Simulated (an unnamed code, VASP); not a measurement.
# Cross-check of PtSeS (2H PtSSe monolayer) between VASP and the unnamed code

One calculation is typed for both programs; each brings its own data sets. How far apart do they land? Of the first pair: The structure shown is the start of the unnamed-code relaxation below; VASP solves that cell, so the two are compared at the walk's first step.

Calculated with the unnamed code; plane waves, with VASP 6.6.1 beside it; PBE.

### 1. Set-up

The cell holds 3 atoms: 1 Pt, 1 S and 1 Se. Its edges and angles: a = 3.518 Å, b = 3.518 Å, c = 16.210 Å, α = 90.0°, β = 90.0°, γ = 120.0°. As first built, before any earlier steps moved the atoms or strained the cell (in the runner's words): own sheet built from covalent radii; start for a relaxation. Vacuum lies along c.

As a file:

```cif
data_structure
_symmetry_space_group_name_H-M 'P 1'
_symmetry_Int_Tables_number 1
_cell_length_a 3.5184
_cell_length_b 3.5184
_cell_length_c 16.2100
_cell_angle_alpha 90.000
_cell_angle_beta 90.000
_cell_angle_gamma 120.000
_cell_volume 173.78
loop_
_atom_site_label
_atom_site_type_symbol
_atom_site_fract_x
_atom_site_fract_y
_atom_site_fract_z
_atom_site_occupancy
Pt1 Pt 0.00000 0.00000 0.50627 1
S2 S 0.33333 0.66667 0.58728 1
Se3 Se 0.33333 0.66667 0.40645 1
```

### 2. The unnamed code: relaxation, PBE

The unnamed code runs on its default PAW (the set named soft_2) files.

The two programs are compared at the cell with which this relaxation starts, whose forces are those of its first step.

Contents of input.yaml:

```yaml
crystal:
  lattice:
    - [3.5184330824, 0.0, 0.0]
    - [-1.7592165412, 3.0470524309, 0.0]
    - [0.0, 0.0, 16.21]
  atoms:
    - { symbol: Pt, position: [0.0, 0.0, 0.5062678813] }
    - { symbol: S, position: [0.3333333333, 0.6666666667, 0.5872819068] }
    - { symbol: Se, position: [0.3333333333, 0.6666666667, 0.406450212] }
kpoints:
  mp_grid: { grid: [8, 8, 1] }
scf:
  occupations: { method: fermi_dirac, width: 0.05 }
  max_iter: 100
hamiltonian:
  xc: pbe
relax:
  adjacent_minimum: "off"
  f_tol: 0.01
  max_steps: 60
  cell: { fix: [c, alpha, beta] }
```

Command:

```console
dft run input.yaml --threads 4 --pin off --max-ram 10240MiB --backend cpu --events-out ev --progress --plain --runs-dir out
```

Numbers of over 12 decimals in the logs are rounded to 6 here.

What it wrote:

```text
Engine: dft, aarch64-unknown-linux-gnu
Pseudopotentials: kind: paw
Pseudopotential: Pt, paw, valence charge 18, recommended cutoff 420 eV (normal), Pt.paw
Pseudopotential: S, paw, valence charge 6, recommended cutoff 420 eV (normal), S.paw
Pseudopotential: Se, paw, valence charge 16, recommended cutoff 420 eV (normal), Se.paw
Functional definition: PBE
  parameter kappa = 0.804
  parameter beta = 0.066725
  exchange = pbe_x(kappa = kappa, mu = beta*pi^2/3)
  correlation = pbe_c(beta = beta)
Crystal: 3 atoms, lattice volume = 173.785 Å³
Basis set: ecut = 420 eV, 3361 PW (Γ), exchange–correlation on 48×48×240 points (8 copies of the dense FFT grid, shifted against one another)
Bands: 24, of which v1, the nominal top of the filled ones, is band 20 counted from 1 (19 counted from 0)
Symmetry: 6 space group operations
Space group: P3m1 (ITA 156), of the structure as read, at distance tolerance 5.6e-5 Å
k-points: 10 of 64 (time reversal used)
Non-local potential: Pt, projectors of the file, l = 0: 3, l = 1: 2, l = 2: 2, l = 3: 1
Non-local potential: S, projectors of the file, l = 0: 2, l = 1: 2, l = 2: 2
Non-local potential: Se, projectors of the file, l = 0: 2, l = 1: 2, l = 2: 3, l = 3: 1
PAW form: soft (Blöchl's): semilocal exchange-correlation on the pseudo side does not see the compensation charge
PAW one-centre angular grid: Pt, 590 points (default); XC on 64 Gauss nodes
PAW one-centre angular grid: S, 110 points (default); XC on 64 Gauss nodes
PAW one-centre angular grid: Se, 590 points (default); XC on 64 Gauss nodes
Initial density: superposition of atomic densities (neutral atoms: chi_scale 0, normalization atom), corrected by the library's trained network
Initial wavefunctions: pseudopotential atomic-orbital guess
Functional: x = pbe(κ = 0.804, μ = 0.219515), c = pbe(β = 0.066725)
SCF iter   1: F=—  HF=-18893.735407 eV  |F-HF|=—  |Δ(HF+E_count)|=         —  Δρ=5.31e-3  dr2=7.67e-2  ethr=1.77e-3  ⟨swp⟩=7.7  Hψ=1200  notcnv=0
preconditioner: auto → LDOS  [metal: Δε(μ)=0.103 eV  Ē_g=8.413 eV  σ=0.050 eV  W_gap=0.44  n_scr=28 (ndim 8)  ℏωp=13.2 eV  f_vac=0.620  D(μ)=2.59/eV (n_scr^D=8)  β→1.0]
SCF iter   2: F=—  HF=-18893.730559 eV  |F-HF|=—  |Δ(HF+E_count)|=   4.85e-3  Δρ=1.99e-3  dr2=1.35e-2  ethr=1.92e-4  ⟨swp⟩=2.5  Hψ=460  notcnv=0
SCF iter   3: F=—  HF=-18893.729615 eV  |F-HF|=—  |Δ(HF+E_count)|=   9.44e-4  Δρ=1.26e-3  dr2=5.72e-3  ethr=3.36e-5  ⟨swp⟩=2.0  Hψ=390  notcnv=0
SCF iter   4: F=—  HF=-18893.728620 eV  |F-HF|=—  |Δ(HF+E_count)|=   9.95e-4  Δρ=3.57e-4  dr2=3.78e-4  ethr=1.43e-5  ⟨swp⟩=2.0  Hψ=362  notcnv=0
SCF iter   5: F=—  HF=-18893.728641 eV  |F-HF|=—  |Δ(HF+E_count)|=   2.18e-5  Δρ=8.47e-5  dr2=2.61e-5  ethr=9.45e-7  ⟨swp⟩=2.3  Hψ=366  notcnv=0
SCF iter   6: F=—  HF=-18893.728648 eV  |F-HF|=—  |Δ(HF+E_count)|=   6.48e-6  Δρ=2.86e-5  dr2=4.00e-6  ethr=6.53e-8  ⟨swp⟩=2.2  Hψ=381  notcnv=0
SCF iter   7: F=—  HF=-18893.728649 eV  |F-HF|=—  |Δ(HF+E_count)|=   7.84e-7  Δρ=6.87e-6  dr2=3.04e-7  ethr=9.99e-9  ⟨swp⟩=2.5  Hψ=396  notcnv=0
SCF iter   8: F=-18893.728649 eV  HF=-18893.728649 eV  |F-HF|=1.76e-8  |Δ(HF+E_count)|=   1.13e-7  Δρ=3.05e-6  dr2=3.62e-8  ethr=2.50e-10  ⟨swp⟩=5.0  Hψ=889  notcnv=0
SCF 1 converged in 8 iterations: F = -18893.728649 eV  dr2 = 3.62e-8
  greatest PAW one-centre occupation: 1.000 electrons in one spin orbital (limit 2), on the Pt atom at site 0 (counted from 0), in its partial waves of l = 0
relax step   1: F+E_penalty+E_count = -18893.72864876 eV  Δ(F+E_penalty+E_count) = +0.000e0 eV  max|allowed force component| = 1.292e-1 eV/Å  Δτ_max = 0.0000 Å  P = +0.065 GPa  Ω = 173.785 Å³  fix = [c, alpha, beta]  reactions: c -0.236 GPa  (8 SCF iters, dr2 threshold 1.00e-7 eV, accepted)
[...]
relax step   2: F+E_penalty+E_count = -18893.73324319 eV  Δ(F+E_penalty+E_count) = -4.594e-3 eV  max|allowed force component| = 1.738e-2 eV/Å  Δτ_max = 0.0251 Å  P = +0.043 GPa  Ω = 176.374 Å³  energy of the carried Pulay correction = -1.641e-4 eV  fix = [c, alpha, beta]  reactions: c -0.013 GPa  (6 SCF iters, dr2 threshold 3.00e-7 eV, accepted)
[...]
relax step   3: F+E_penalty+E_count = -18893.73337490 eV  Δ(F+E_penalty+E_count) = -1.317e-4 eV  max|allowed force component| = 7.826e-3 eV/Å  Δτ_max = 0.0047 Å  P = -0.019 GPa  Ω = 177.085 Å³  energy of the carried Pulay correction = -2.087e-4 eV  fix = [c, alpha, beta]  reactions: c -0.020 GPa  (6 SCF iters, dr2 threshold 1.89e-8 eV, accepted)
[...]
relax step   4: F+E_penalty+E_count = -18893.73356599 eV  Δ(F+E_penalty+E_count) = -1.911e-4 eV  max|allowed force component| = 7.869e-3 eV/Å  Δτ_max = 0.0000 Å  P = -0.020 GPa  Ω = 177.085 Å³  fix = [c, alpha, beta]  reactions: c -0.018 GPa  stress off target by 2.08e-2 GPa on what of the cell is left free  SCF on the basis re-selected at this cell (its energy is not comparable with the rows above)  (8 SCF iters)
basis re-selected at this cell: Δ(F+E_penalty+E_count) = -1.911e-4 eV, ΔP = -0.001 GPa vs the last step (what re-selecting the basis moved, of the pressure what is left beyond the Pulay correction that the steps carried, after the strain that the cell walked since its last selection, with what the two solves' SCF thresholds leave and, on support functions, any second-order correction that the steps lacked; it is no m [...]
SCF converged after 8 iterations
Free energy (F): -18893.733566 eV
Harris-Foulkes:  -18893.733566 eV  (|F-HF|=7.28e-12)
Internal energy: -18893.712606 eV  (E = F + TS)
E sigma→0 (E₀):  -18893.723086 eV
Entropy (-TS):   -0.020960 eV (-6.987 meV/atom)
Fermi energy:    0.767902 eV
--- Per-component energies (eV) ---
  E_band       = -1096.586467
  E_kinetic    = 859.134254
  E_local      = -25030.344483  (includes V_loc(G=0)·N_el)
  E_nonlocal   = -365.904667
  E_hartree    = 12001.090921
  E_xc         = -460.830635
  E_vxc        = -485.414508  (∫ρ·V_xc dr)
  E_paw        = -11966.418919  (= ΣΔE_a)
  E_vpaw       = -76.238416  (= ΣTr[D̂ρ^β])
  E_aug_tail   = -0.000411  (compensation charges beyond the density's cutoff)
  E_ewald      = 6069.561335
  E_smearing   = -0.020960  (= −TS)
  E_closure    = 0.000000  (closes the sum)
  Σ components = -18893.733566   (vs F -18893.733566, Δ=0.00e0)
--- Forces (eV/Å), atoms counted from 1 ---
  atom   1  Pt     0.00000000    -0.00000000    -0.00203220
  atom   2  S     -0.00000000    -0.00000000    -0.00583729
  atom   3  Se    -0.00000000     0.00000000     0.00786921
  max |Σ_I F_I| component: 2.75e-7 eV/Å
--- Stress (GPa, compression-positive) ---
       -0.020756       0.000000      -0.000000
       -0.000000      -0.020756       0.000000
        0.000000       0.000000      -0.018213
  P = ⅓ Tr σ = -0.0199 GPa (-0.199 kbar)
--- Relaxed structure (3 steps of the walk, 3 accepted, 1 SCFs on fresh bases) ---
  F+E_penalty+E_count = -18893.73356599 eV   max|allowed force component| = 7.869e-3 eV/Å   (the final SCF, on the basis selected at the relaxed cell)
  cell:  # Å, volume = 177.0850 Å³
    - [3.551682, 0, 0]
    - [-1.775841, 3.075847, 0]
    - [0, 0, 16.21]
  atoms:
    - { symbol: Pt, position: [1.851186914325971e-19, -3.700743415524893e-17, 0.506539] }
    - { symbol: S, position: [0.333333, 0.666667, 0.585445] }
    - { symbol: Se, position: [0.333333, 0.666667, 0.408015] }
```

Elapsed: 3.2 s, on 4 threads of Arm Neoverse V2, shared host; peak memory 0.45 GiB.

### 3. VASP: single point, PBE, start cell, pair 1

The same cell, functional, mesh and smearing now go to VASP, with its own data sets.

Lines of VASP's logs that name or quote its potential files are left out.

Contents of INCAR:

```
SYSTEM = PtSeS
PREC = Accurate
ENCUT = 400
EDIFF = 1E-06
NELM = 120
ISMEAR = -1
SIGMA = 0.05
LREAL = .FALSE.
ALGO = Normal
GGA = PE
NBANDS = 17
LASPH = .TRUE.
LORBIT = 11
LWAVE = .FALSE.
LCHARG = .FALSE.
ISIF = 2
GGA_COMPAT = .FALSE.
```

Contents of POSCAR:

```
PtSeS
1.0
    3.5184330000      0.0000000000      0.0000000000
   -1.7592170000      3.0470520000      0.0000000000
    0.0000000000      0.0000000000     16.2100000000
Pt S Se
1 1 1
Direct
    0.0000000000      0.0000000000      0.5062678593
    0.3333334281      0.6666666667      0.5872819247
    0.3333334281      0.6666666667      0.4064502159
```

Contents of KPOINTS:

```
Automatic mesh
0
Gamma
8 8 1
0 0 0
```

PAW data sets: Pt, S and Se (PBE family, release 64).

Command:

```console
mpirun -np 1 vasp_std
```

What it wrote:

```text
[banner, memory and clock lines left out]
running    1 mpi-ranks, on    1 nodes
 distrk:  each k-point on    1 cores,    1 groups
 distr:  one band on    1 cores,    1 groups

 POSCAR found type information on POSCAR PtS Se
 POSCAR found :  3 types and       3 ions
 LDA part: xc-table for (Slater+PW92), standard interpolation
 POSCAR, INCAR and KPOINTS ok, starting setup
 FFT: planning ... GRIDC
 FFT: planning ... GRID_SOFT
 FFT: planning ... GRID
 WAVECAR not read
 entering main loop
       N       E                     dE             d eps       ncg     rms          rms(c)
DAV:   1     0.140505627637E+03    0.14051E+03   -0.73185E+03   340   0.815E+02
DAV:   2    -0.203521302971E+01   -0.14254E+03   -0.13675E+03   442   0.180E+02
DAV:   3    -0.138949772557E+02   -0.11860E+02   -0.11674E+02   411   0.596E+01
DAV:   4    -0.141404941726E+02   -0.24552E+00   -0.24507E+00   435   0.947E+00
DAV:   5    -0.141452211471E+02   -0.47270E-02   -0.47263E-02   455   0.131E+00    0.155E+01
DAV:   6    -0.136568570839E+02    0.48836E+00   -0.65899E+00   400   0.213E+01    0.114E+01
DAV:   7    -0.134570169087E+02    0.19984E+00   -0.36823E+00   390   0.153E+01    0.459E+00
DAV:   8    -0.133854431467E+02    0.71574E-01   -0.17457E+00   428   0.679E+00    0.179E+00
DAV:   9    -0.133036429620E+02    0.81800E-01   -0.75658E-01   427   0.340E+00    0.486E-01
DAV:  10    -0.133004298701E+02    0.32131E-02   -0.45824E-02   393   0.144E+00    0.267E-01
DAV:  11    -0.133005760783E+02   -0.14621E-03   -0.24017E-03   469   0.306E-01    0.169E-01
DAV:  12    -0.133005538928E+02    0.22185E-04   -0.12861E-04   417   0.694E-02    0.923E-02
DAV:  13    -0.133005334456E+02    0.20447E-04   -0.12546E-04   418   0.585E-02    0.134E-02
DAV:  14    -0.133005343133E+02   -0.86777E-06   -0.14041E-05   404   0.184E-02    0.674E-03
DAV:  15    -0.133005384875E+02   -0.41742E-05   -0.97384E-06   412   0.148E-02    0.326E-03
DAV:  16    -0.133005432220E+02   -0.47345E-05   -0.32193E-06   366   0.777E-03    0.300E-03
DAV:  17    -0.133005515249E+02   -0.83029E-05   -0.20537E-06   340   0.639E-03    0.131E-03
DAV:  18    -0.133005575594E+02   -0.60345E-05   -0.47858E-07   337   0.354E-03    0.766E-04
DAV:  19    -0.133005654997E+02   -0.79403E-05   -0.28766E-07   321   0.193E-03    0.510E-04
DAV:  20    -0.133005685220E+02   -0.30223E-05   -0.58083E-08   357   0.116E-03    0.298E-04
DAV:  21    -0.133005701655E+02   -0.16435E-05   -0.23178E-08   330   0.522E-04    0.193E-04
DAV:  22    -0.133005709737E+02   -0.80821E-06   -0.17417E-08   322   0.394E-04
   1 F= -.13300571E+02 E0= -.13288705E+02  d E =-.237318E-01
```

Parts of OUTCAR (step 3):

```text
ion  position               nearest neighbor table
   1  0.000  0.000  0.506-   2 2.42   2 2.42   2 2.42   3 2.60   3 2.60   3 2.60
   2  0.333  0.667  0.587-   1 2.42   1 2.42   1 2.42
   3  0.333  0.667  0.406-   1 2.60   1 2.60   1 2.60

  LATTYP: Found a hexagonal cell.
 ALAT       =     3.5184330000
 C/A-ratio  =     4.6071646099

 Subroutine GETGRP returns: Found  6 space group operations
 (whereof  6 operations were pure point group operations)

The static configuration has the point symmetry C_3v.

 Found     10 irreducible k-points:

   k-points           NKPTS =     10   k-points in BZ     NKDIM =     10   number of bands    NBANDS=     17

   dimension x,y,z NGX =    24 NGY =   24 NGZ =  108
   dimension x,y,z NGXF=    48 NGYF=   48 NGZF=  216

   ENCUT  =  400.0 eV  29.40 Ry    5.42 a.u.   5.74  5.74 26.43*2*pi/ulx,y,z

   NELECT =      22.0000    total number of electrons

 k-points in reciprocal lattice and weights: Automatic mesh
   0.00000000  0.00000000  0.00000000       0.016
   0.12500000  0.00000000  0.00000000       0.094
   0.25000000  0.00000000  0.00000000       0.094
   0.37500000  0.00000000  0.00000000       0.094
   0.50000000  0.00000000  0.00000000       0.047
   0.12500000  0.12500000  0.00000000       0.094
   0.25000000  0.12500000  0.00000000       0.188
   0.37500000  0.12500000  0.00000000       0.188
   0.25000000  0.25000000  0.00000000       0.094
   0.37500000  0.25000000  0.00000000       0.094

 average (electrostatic) potential at core
       1 -75.8170       2 -93.7830       3 -60.2222

 E-fermi :  -1.0021

 k-point     1 :       0.0000    0.0000    0.0000
  band No.  band energies     occupation
    ...
      5      -6.3500      2.00000
      6      -5.3235      2.00000
      7      -5.3235      2.00000
      8      -3.8523      2.00000
      9      -2.5630      2.00000
     10      -0.5306      0.00016
     11      -0.5306      0.00016
     12      -0.2104      0.00000
     13      -0.2104      0.00000
     14       1.8952      0.00000
    ...

 k-point     2 :       0.1250    0.0000    0.0000
  band No.  band energies     occupation
    ...
      6      -5.4877      2.00000
      7      -5.3974      2.00000
      8      -3.9327      2.00000
      9      -2.5189      2.00000
     10      -1.0525      1.46500
     11      -0.8043      0.03754
     12      -0.5840      0.00047
     13      -0.3397      0.00000
     14       2.6750      0.00000
     15       3.6428      0.00000
    ...

 k-point     3 :       0.2500    0.0000    0.0000
  band No.  band energies     occupation
    ...
      8      -4.3587      2.00000
      9      -2.8795      2.00000
     10      -1.7939      2.00000
     11      -1.3212      1.99662
     12      -0.9916      0.89486
     13      -0.0518      0.00000
     14       3.5382      0.00000
     15       4.1217      0.00000
     16       4.5889      0.00000
     17       5.2479      0.00000

  Total        0.1523762      0.1523762     -0.3368543     -0.0000000      0.0000000      0.0000000
  in kB        1.4048036      1.4048032     -3.1055638     -0.0000002      0.0000000      0.0000000
  external PRESSURE =      -0.0986523 kB  Pullay stress =       0.0000000 kB

  energy-cutoff  :      400.00
  volume of cell :      173.78
      direct lattice vectors                 reciprocal lattice vectors
     3.518433000  0.000000000  0.000000000     0.284217434  0.164093078  0.000000000
    -1.759217000  3.047052000  0.000000000     0.000000000  0.328186063  0.000000000
     0.000000000  0.000000000 16.210000000     0.000000000  0.000000000  0.061690315

 POSITION                                       TOTAL-FORCE (eV/Angst)
 -----------------------------------------------------------------------------------
      0.00000      0.00000      8.20660         0.000000     -0.000000      0.105480
      0.00000      2.03137      9.51984        -0.000000      0.000000     -0.163889
      0.00000      2.03137      6.58856         0.000000     -0.000000      0.058408
 -----------------------------------------------------------------------------------
    total drift:                               -0.000281     -0.000004     -0.000064

  FREE ENERGIE OF THE ION-ELECTRON SYSTEM (eV)
  ---------------------------------------------------
  free  energy   TOTEN  =       -13.3005709737 eV

  energy  without entropy=      -13.2768392019  energy(sigma->0) =      -13.28870509

 total charge
# of ion       s       p       d       tot
------------------------------------------
    1        0.631   0.637   8.028   9.295
    2        1.372   2.198   0.000   3.570
    3        1.502   2.161   0.051   3.714
--------------------------------------------------
tot          3.504   4.995   8.079  16.579

[... 3 further parts left out ...]
```

### 4. Comparison

Known differences besides the potentials themselves: the data sets hold 40 valence electrons in the unnamed code (on its default PAW (the set named soft_2) files) and 22 in VASP; the cutoff is 420 eV in the unnamed code and 400 eV in VASP. Total energies have different zeros and are not compared.

Forces (eV/Å; atoms numbered as in POSCAR):

```csv
atom,"unnamed code x, y, z","VASP x, y, z"
Pt1,"0.000, 0.000, 0.078","0.000, 0.000, 0.105"
S2,"0.000, 0.000, -0.129","0.000, 0.000, -0.164"
Se3,"0.000, 0.000, 0.052","0.000, 0.000, 0.058"
```

The forces differ by 15 meV/Å r.m.s., which is 22.2 % of the r.m.s. force of 0.068 eV/Å (both taken over all components). Where the cell holds vacuum, a pressure given here is an average over it and none of the material.

### 5. What the set-up changes

Further runs change the set-up of one program: the unnamed code's method, potentials or start, or VASP's data sets, cutoff or form of LDA. The table gives that difference for each run.

```csv
run,r.m.s. force difference (meV/Å)
as above,15
"VASP with the data sets Pt, S and Se_sv_GW and a cutoff of 620 eV",17
```

### 6. The unnamed code: relaxation, PBE

This run makes the geometry at which the two programs are then compared.

The structure compared here is the end of the unnamed-code relaxation.

This is the run of step 2 again, met here at its other cell.

### 7. VASP: single point, PBE, cell relaxed in part, pair 2

The same cell, functional, mesh and smearing now go to VASP, with its own data sets.

Edit INCAR of step 3 so:

```diff
@@ -2,3 +2,3 @@
 PREC = Accurate
-ENCUT = 400
+ENCUT = 500
 EDIFF = 1E-06
```

Contents of POSCAR:

```
PtSeS
1.0
    3.5516823469      0.0000000000      0.0000000000
   -1.7758411734      3.0758471386      0.0000000000
    0.0000000000      0.0000000000     16.2100000000
Pt S Se
1 1 1
Direct
    0.0000000000      0.0000000000      0.5065393174
    0.3333333333      0.6666666667      0.5854453122
    0.3333333333      0.6666666667      0.4080153705
```

KPOINTS is that of step 3.

Command:

```console
mpirun -np 1 vasp_std
```

What it wrote:

```text
[... set-up lines as in an earlier step ...]
 entering main loop
       N       E                     dE             d eps       ncg     rms          rms(c)
DAV:   1     0.145148786606E+03    0.14515E+03   -0.80012E+03   340   0.958E+02
DAV:   2    -0.160516691836E+01   -0.14675E+03   -0.14074E+03   466   0.183E+02
DAV:   3    -0.138558462991E+02   -0.12251E+02   -0.12015E+02   383   0.612E+01
DAV:   4    -0.141320911420E+02   -0.27624E+00   -0.27538E+00   467   0.102E+01
[...]
DAV:  21    -0.133061594002E+02   -0.23353E-05   -0.30312E-08   340   0.630E-04    0.235E-04
DAV:  22    -0.133061606547E+02   -0.12545E-05   -0.31091E-08   320   0.537E-04    0.288E-04
DAV:  23    -0.133061607916E+02   -0.13691E-06   -0.31462E-09   342   0.216E-04
   1 F= -.13306161E+02 E0= -.13295687E+02  d E =-.209473E-01
```

OUTCAR, selected parts (step 7):

```text
  Total       -0.0986916     -0.0986916     -0.1000508     -0.0000000      0.0000000      0.0000000
  in kB       -0.8929126     -0.8929126     -0.9052097     -0.0000000      0.0000000      0.0000000
  external PRESSURE =      -0.8970116 kB  Pullay stress =       0.0000000 kB

 POSITION                                       TOTAL-FORCE (eV/Angst)
 -----------------------------------------------------------------------------------
      0.00000      0.00000      8.21100        -0.000000      0.000000      0.024272
     -0.00000      2.05056      9.49007        -0.000000     -0.000000     -0.041420
     -0.00000      2.05056      6.61393         0.000000      0.000000      0.017148
 -----------------------------------------------------------------------------------
    total drift:                                0.000000     -0.000000     -0.000101

  FREE ENERGIE OF THE ION-ELECTRON SYSTEM (eV)
  ---------------------------------------------------
  free  energy   TOTEN  =       -13.3061607916 eV

  energy  without entropy=      -13.2852134518  energy(sigma->0) =      -13.29568712

[... 1 part as in an earlier step ...]

[... 2 further parts left out ...]
[key lines of the parts left out:]
E-fermi :  -1.0485
```

[end of part 1 of 2]

[Lines on the potential files, build, host, timing and source positions are cut from VASP's logs without a mark.]

[Logs are printed without paths, hosts, clocks, repeated set-up lines and the standing remarks that a program may print on its own settings, such as how far it seeks lower states.]

[Hosts, paths, dates, database ids (printed as entryN), source tags and the programs' standing remarks are cut or masked in the printed files.]

[VASP runs that did not converge can be left out without a line of their own.]
